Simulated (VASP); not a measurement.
# TiAs (P4/mmm) in VASP: further runs

The runs below take TiAs through single point, with PBE, HF.

Program: VASP 6.6.1. These are calculated values, not measurements. Logs are shortened: lines on timing, memory, paths and dates and some standing lists are left out, and cuts for length are marked.

## Step 1: The cell of the first run

The structure is tetragonal, space group P4/mmm (No. 123). Conventional cell: a = 3.586 Å, b = 3.586 Å, c = 2.809 Å, α = 90.00°, β = 90.00°, γ = 90.00°. Ti (site symmetry 4/mmm) has 4 As at 2.54 Å and 2 Ti at 2.81 Å within 3.3 Å. Within 3.3 Å of As (site symmetry 4/mmm) lie 4 Ti at 2.54 Å and 2 As at 2.81 Å.

## Step 2: Single point, PBE

Contents of INCAR:

```
PREC = Accurate ; ENCUT = 500
EDIFF = 1E-6 ; ISMEAR = 0
SIGMA = 0.012 ; LREAL = False
LASPH = True ; NELM = 120
ALGO = Normal ; ISIF = 2
LWAVE = False ; LCHARG = False
GGA = PE ; NBANDS = 16
GGA_COMPAT = False
```

Contents of KPOINTS:

```
Automatic mesh
0
Gamma
  8 8 9
```

Contents of POSCAR:

```
TiAs
1.0
    3.5863300000      0.0000000000      0.0000000000
    0.0000000000      3.5863300000      0.0000000000
    0.0000000000      0.0000000000      2.8093200000
Ti As
1 1
Direct
    0.0000000000      0.0000000000      0.0000000000
    0.5000000000      0.5000000000      0.0000000000
```

Potentials or basis: VASP PAW PBE potentials, release 64 (Ti_sv, As).

The run is started by

```sh
$ cat potpaw_PBE.64/Ti_sv/POTCAR potpaw_PBE.64/As/POTCAR > POTCAR
$ mpirun -np 1 vasp_std > vasp.out
```

OUTCAR:

```text
PREC = Accurate
   ENCUT = 500
   EDIFF = 1E-6
   ISMEAR = 0
   LREAL = False
   LASPH = True
   NELM = 120
   ISIF = 2
   GGA = PE

 ion  position               nearest neighbor table
   1  0.000  0.000  0.000-   2 2.54   2 2.54   2 2.54   2 2.54
   2  0.500  0.500  0.000-   1 2.54   1 2.54   1 2.54   1 2.54

  LATTYP: Found a simple tetragonal cell.
 ALAT       =     3.5863300000
 C/A-ratio  =     0.7833411872

  Lattice vectors:

 A1 = (   3.5863300000,   0.0000000000,   0.0000000000)
 A2 = (   0.0000000000,   3.5863300000,   0.0000000000)
 A3 = (   0.0000000000,   0.0000000000,   2.8093200000)

Analysis of symmetry for initial positions (statically):
=====================================================================
 Subroutine PRICEL returns:
 Original cell was already a primitive cell.

 Routine SETGRP: Setting up the symmetry group for a
 simple tetragonal supercell.

 Subroutine GETGRP returns: Found 16 space group operations
 (whereof 16 operations were pure point group operations)
 out of a pool of 16 trial point group operations.

The static configuration has the point symmetry D_4h.

Analysis of symmetry for dynamics (positions and initial velocities):
=====================================================================
 Subroutine PRICEL returns:
 Original cell was already a primitive cell.

 Routine SETGRP: Setting up the symmetry group for a
 simple tetragonal supercell.

 Subroutine GETGRP returns: Found 16 space group operations
 (whereof 16 operations were pure point group operations)
 out of a pool of 16 trial point group operations.

The dynamic configuration has the point symmetry D_4h.

 Subroutine INISYM returns: Found 16 space group operations
 (whereof 16 operations are pure point group operations),
 and found     1 'primitive' translations

----------------------------------------------------------------------------------------

                                     Primitive cell

  volume of cell :      36.1328

  direct lattice vectors                    reciprocal lattice vectors
     3.586330000  0.000000000  0.000000000     0.278836582  0.000000000  0.000000000
     0.000000000  3.586330000  0.000000000     0.000000000  0.278836582  0.000000000
     0.000000000  0.000000000  2.809320000     0.000000000  0.000000000  0.355958025

  length of vectors
     3.586330000  3.586330000  2.809320000     0.278836582  0.278836582  0.355958025

  position of ions in fractional coordinates (direct lattice)
     0.000000000  0.000000000  0.000000000
[... 79 lines left out ...]
   LREAL  =      F    real-space projection
   EDIFFG = 0.1E-04   stopping-criterion for IOM
   NSW    =      0    number of steps for IOM
   IBRION =     -1    ionic relax: 0-MD 1-quasi-New 2-CG
   NFREE  =      0    steps in history (QN), initial steepest desc. (CG)
   ISIF   =      2    stress and relaxation
   ISYM   =      2    0-nonsym 1-usesym 2-fastsym
   POTIM  = 0.5000    time-step for ionic-motion
   TEBEG  =    0.0;   TEEND  =   0.0 temperature during run
   PSTRESS=    0.0 pullay stress
   NELECT =      17.0000    total number of electrons
   NUPDOWN=      -1.0000    fix difference up-down
   EMIN   =  10.00;   EMAX   =-10.00  energy-range for DOS
   EFERMI =   0.00;   METHOD = LEGACY
   ISMEAR =     0;   SIGMA  =   0.01  broadening in eV -4-tet -1-fermi 0-gaus
   EFERMI_NEDOS =   21; number of points for ismear=-14 and -15
   IALGO  =     38    algorithm
   IMIX   =      4    mixing-type and parameters
     AMIX     =   0.40;   BMIX     =  1.00
     AMIX_MAG =   1.60;   BMIX_MAG =  1.00
  volume/ion in A,a.u.               =      18.07       121.92
  Fermi-wavevector in a.u.,A,eV,Ry     =   1.273280  2.406150 22.058334  1.621242
  Thomas-Fermi vector in A             =   2.406112
   LORBIT       =      0    0 simple, 1 ext, 2 COOP (PROOUT), +10 PAW based schemes
   GGA     = PE    functional components
   LHFCALC =     F    Hartree Fock is set to
   AEXX    =    0.0000 exact exchange contribution
   IVDW    =     0    specifies the selected vdW correction
   LEPSILON=     F    determine dielectric tensor
   LRPA    =     F    only Hartree local field effects (RPA)
 non-spin polarized calculation
 Gauss-broadening in eV      SIGMA  =   0.01
  energy-cutoff  :      500.00
  volume of cell :       36.13
 maximum number of plane-waves:       938
 NGX is ok and might be reduce to    28
   NGX = 13   NGY = 13   NGZ = 11

 number of electron      17.0000000 magnetization

 Free energy of the ion-electron system (eV)
  ---------------------------------------------------
  ext. energy  EPLUGINS =         0.00000000
  ---------------------------------------------------
  free energy    TOTEN  =       -12.94078326 eV

  energy without entropy =      -12.94040970  energy(sigma->0) =      -12.94059648

 E-fermi :   7.6453     XC(G=0): -10.9979

 val. band max:        7.6439813517   @ k =   0.2500   0.0000   0.4444
 cond. band min:       7.6495827892   @ k =   0.5000   0.5000   0.2222
 fundamental gap:      0.0056014375
 Fermi energy:         7.6452622210

 k-point     1 :       0.0000    0.0000    0.0000
  band No.  band energies     occupation
      1     -49.5396      2.00000
      2     -25.8820      2.00000
      3     -25.8820      2.00000
      4     -25.4369      2.00000
      5      -5.7186      2.00000
      6       5.8975      2.00000
[... 433 lines left out ...]
      3     -25.8732      2.00000
      4     -25.4899      2.00000
      5      -4.3132      2.00000
      6       1.5206      2.00000
[... 8 lines left out ...]
     15      14.5263      0.00000
     16      18.1260      0.00000

 [... further k-points ...]

------------------------ aborting loop because EDIFF is reached ----------------------------------------

  FORCE on cell =-STRESS in cart. coord.  units (eV):
  Direction    XX          YY          ZZ          XY          YZ          ZX
  --------------------------------------------------------------------------------------
  -------------------------------------------------------------------------------------
  Total        0.9767501      0.9767501      1.4755104      0.0000000     -0.0000000      0.0000000
  in kB       43.3104127     43.3104127     65.4261181      0.0000000     -0.0000000      0.0000000
  external PRESSURE =      50.6823145 kB  Pullay stress =       0.0000000 kB

 VOLUME and BASIS-vectors are now :
 -----------------------------------------------------------------------------
  energy-cutoff  :      500.00
  volume of cell :       36.13
      direct lattice vectors                 reciprocal lattice vectors
     3.586330000  0.000000000  0.000000000     0.278836582  0.000000000  0.000000000
     0.000000000  3.586330000  0.000000000     0.000000000  0.278836582  0.000000000
     0.000000000  0.000000000  2.809320000     0.000000000  0.000000000  0.355958025

 POSITION                                       TOTAL-FORCE (eV/Angst)
 -----------------------------------------------------------------------------------
      0.00000      0.00000      0.00000         0.000000      0.000000      0.000000
      1.79316      1.79316      0.00000         0.000000      0.000000      0.000000
 -----------------------------------------------------------------------------------
    total drift:                               -0.000000     -0.000000     -0.000000

  FREE ENERGIE OF THE ION-ELECTRON SYSTEM (eV)
  ---------------------------------------------------
  free  energy   TOTEN  =       -12.9407832562 eV

  energy  without entropy=      -12.9404097029  energy(sigma->0) =      -12.94059648
```

OSZICAR:

```text
N       E                     dE             d eps       ncg     rms          rms(c)
DAV:   1     0.125388468147E+03    0.12539E+03   -0.77290E+03  2400   0.105E+03
DAV:   2    -0.676569842047E+01   -0.13215E+03   -0.12633E+03  2568   0.302E+02
DAV:   3    -0.142685568136E+02   -0.75029E+01   -0.73632E+01  3536   0.698E+01
DAV:   4    -0.144649818477E+02   -0.19643E+00   -0.19629E+00  2824   0.101E+01
DAV:   5    -0.144720300697E+02   -0.70482E-02   -0.70481E-02  3400   0.162E+00    0.977E+00
DAV:   6    -0.132432436004E+02    0.12288E+01   -0.72550E+00  2936   0.285E+01    0.429E+00
DAV:   7    -0.129526706241E+02    0.29057E+00   -0.98109E-01  2720   0.116E+01    0.241E+00
DAV:   8    -0.129547742510E+02   -0.21036E-02   -0.18206E-01  2888   0.458E+00    0.966E-01
DAV:   9    -0.129406082071E+02    0.14166E-01   -0.48792E-02  2784   0.274E+00    0.177E-01
DAV:  10    -0.129409410912E+02   -0.33288E-03   -0.21178E-03  2736   0.425E-01    0.121E-01
DAV:  11    -0.129407857954E+02    0.15530E-03   -0.45162E-04  3184   0.239E-01    0.256E-02
DAV:  12    -0.129407851618E+02    0.63352E-06   -0.41222E-05  3176   0.640E-02    0.119E-02
DAV:  13    -0.129407833001E+02    0.18617E-05   -0.30503E-06  2760   0.163E-02    0.381E-03
DAV:  14    -0.129407832562E+02    0.43874E-07   -0.41780E-07  1448   0.711E-03
   1 F= -.12940783E+02 E0= -.12940596E+02  d E =-.373553E-03
```

stdout:

```text
POSCAR found type information on POSCAR TiAs
 POSCAR found :  2 types and       2 ions
 scaLAPACK will be used
 LDA part: xc-table for (Slater+PW92), standard interpolation
 POSCAR, INCAR and KPOINTS ok, starting setup
 FFT: planning ... GRIDC
 FFT: planning ... GRID_SOFT
 FFT: planning ... GRID
 WAVECAR not read
 entering main loop
```

It took 34 s on 1 thread of Intel Xeon (Emerald Rapids), shared host; peak memory 0.17 GiB.

Results:

| Quantity | Value |
| --- | --- |
| Free energy | -12.9408 eV |
| Pressure | 5.1 GPa |
| Band gap on the k mesh | zero (an odd number of electrons rules out a gap without spin polarisation) |

Levels at points of the mesh, in eV from the Fermi level:
| k point | band 6 | band 7 | band 8 | band 9 | band 10 | band 11 |
| --- | --- | --- | --- | --- | --- | --- |
| (0.00, 0.00, 0.00) | -1.75 | -1.64 | -1.39 | -1.39 | 0.23 | 2.09 |
| (0.50, 0.00, 0.00) | -6.53 | -3.42 | -1.30 | 1.20 | 1.31 | 2.15 |
| (0.50, 0.50, 0.00) | -4.75 | -4.75 | -1.45 | 1.56 | 1.77 | 1.77 |

Caveat: the cell stands under pressure; an odd number of electrons without spin polarisation forces a metal; a magnetic or distorted state may lie lower.

## Step 3: Single point, PBE

Contents of INCAR:

```
PREC = Accurate
ENCUT = 500
EDIFF = 1E-6
ISMEAR = 0
SIGMA = 0.013000000000000001
LREAL = False
LASPH = True
NELM = 120
ALGO = Normal
ISIF = 2
LWAVE = False
LCHARG = False
GGA = PE
NBANDS = 16
GGA_COMPAT = False
```

Contents of KPOINTS:

```
regular mesh
0
Gamma
  8 8 9
```

POSCAR is that of step 2.

Potentials or basis: VASP PAW PBE potentials, release 64 (Ti_sv, As).

The run is started by

```sh
$ cat potpaw_PBE.64/Ti_sv/POTCAR potpaw_PBE.64/As/POTCAR > POTCAR
$ mpirun -np 1 vasp_std > vasp.out
```

Run time: 32 s. Hardware: 1 thread of Intel Xeon (Emerald Rapids), shared host; peak memory 0.17 GiB.

Results (log left out):

| Item | Value |
| --- | --- |
| Free energy | -12.9408 eV |
| Pressure | 5.1 GPa |
| Band gap on the k mesh | zero (an odd number of electrons rules out a gap without spin polarisation) |

Stress tensor (GPa, compression positive):
```
4.33 0.00 0.00
0.00 4.33 0.00
0.00 0.00 6.55
```

Levels at points of the mesh, in eV from the Fermi level:
```csv
k point,band 4,band 5,band 6,band 7,band 8,band 9,band 10,band 11,band 12,band 13
"(0.00, 0.00, 0.00)",-33.08,-13.36,-1.75,-1.64,-1.39,-1.39,0.23,2.09,2.09,3.39
"(0.50, 0.00, 0.00)",-33.08,-12.18,-6.53,-3.42,-1.30,1.20,1.31,2.15,4.22,5.28
"(0.50, 0.50, 0.00)",-33.08,-12.00,-4.75,-4.75,-1.45,1.56,1.77,1.77,1.92,2.07
```

Caveat: the cell stands under pressure; an odd number of electrons without spin polarisation forces a metal; a magnetic or distorted state may lie lower.

## Step 4: Single point, HF

POSCAR is that of step 3.

Contents of INCAR.step1:

```
SYSTEM = TiAs
ALGO = Normal
EDIFF = 1E-5
ENCUT = 400
GGA = PE
GGA_COMPAT = .False.
ISIF = 2
ISMEAR = -1
LASPH = .True.
LCHARG = .False.
LREAL = .False.
LWAVE = .True.
NBANDS = 20
NELM = 120
PREC = Accurate
SIGMA = 0.05
```

Contents of INCAR.step2:

```
SYSTEM = TiAs
AEXX = 1.0
AGGAC = 0.0
ALDAC = 0.0
ALGO = Normal
EDIFF = 1E-6
ENCUT = 400
GGA = PE
GGA_COMPAT = .False.
ISIF = 2
ISMEAR = -1
ISTART = 1
LASPH = .True.
LCHARG = .False.
LHFCALC = .True.
LREAL = .False.
LWAVE = .False.
NBANDS = 20
NELM = 120
PREC = Accurate
PRECFOCK = Normal
SIGMA = 0.05
```

Contents of KPOINTS:

```
k-points
0
Gamma
  4 4 5
  0 0 0
```

Potentials or basis: VASP PAW PBE potentials, release 64 (Ti_sv, As_d).

The run is started by

```sh
$ cat potpaw_PBE.64/Ti_sv/POTCAR potpaw_PBE.64/As_d/POTCAR > POTCAR
$ cp INCAR.step1 INCAR
$ mpirun -np 1 vasp_std > vasp.out
$ cp INCAR.step2 INCAR
$ mpirun -np 1 vasp_std > vasp.out
```

It took 26 min on 1 thread of Intel Xeon Platinum 8259CL at 2.50GHz (Skylake/Cascade Lake), shared host; peak memory 0.14 GiB.

It converged, with:

```yaml
Free_energy: -28.1772 eV
Pressure: 10.2 GPa
Band_gap_on_the_k_mesh: zero (an odd number of electrons rules out a gap without spin polarisation)
```

Stress tensor (GPa, compression positive):
```
 4.79  0.00  0.00
 0.00  4.79  0.00
 0.00  0.00 21.08
```

Levels at points of the mesh, in eV from the Fermi level:
| k point | band 11 | band 12 | band 13 | band 14 | band 15 | band 16 |
| --- | --- | --- | --- | --- | --- | --- |
| (0.00, 0.00, 0.00) | -7.87 | -5.88 | -5.88 | -3.25 | 2.42 | 6.49 |
| (0.50, 0.00, 0.00) | -13.30 | -8.59 | -7.47 | 4.61 | 5.62 | 6.73 |
| (0.50, 0.50, 0.00) | -10.96 | -10.96 | -7.62 | 3.93 | 5.74 | 6.30 |

Caveat: the k points lie up to 0.45 Å⁻¹ apart, too coarse for converged energies and pressures of a metal; the PAW data sets were made with another functional, which shifts forces and pressure a little; an odd number of electrons without spin polarisation forces a metal; a magnetic or distorted state may lie lower.

## Step 5: The runs side by side

```tsv
level	potentials or basis	k mesh	cutoff (eV)	smearing	grid for exact exchange (PRECFOCK)	share of exact exchange	gap on the mesh (eV)	pressure (GPa)
PBE	VASP PAW PBE potentials, release 64 (Ti_sv, As)	8 × 8 × 9	500	gaussian 0.012 eV	-	-	none	5.1
PBE	VASP PAW PBE potentials, release 64 (Ti_sv, As)	8 × 8 × 9	500	gaussian 0.013 eV	-	-	none	5.1
HF	VASP PAW PBE potentials, release 64 (Ti_sv, As_d)	4 × 4 × 5	400	fermi-dirac 0.05 eV	Normal	1	none	10.2
```

Alike in all rows: task single point; no spin polarisation; cell as given.

Caveats: some runs use coarse meshes; an odd number of electrons without spin polarisation forces a metal; a magnetic or distorted state may lie lower; the cell stands under pressure (at least some runs); the PAW data sets were made with another functional, which shifts forces and pressure a little (at least some runs).

Absolute energies hang on the potentials; compare differences alone.

The gap in the log of VASP goes by the Fermi energy; the results here count the filled bands.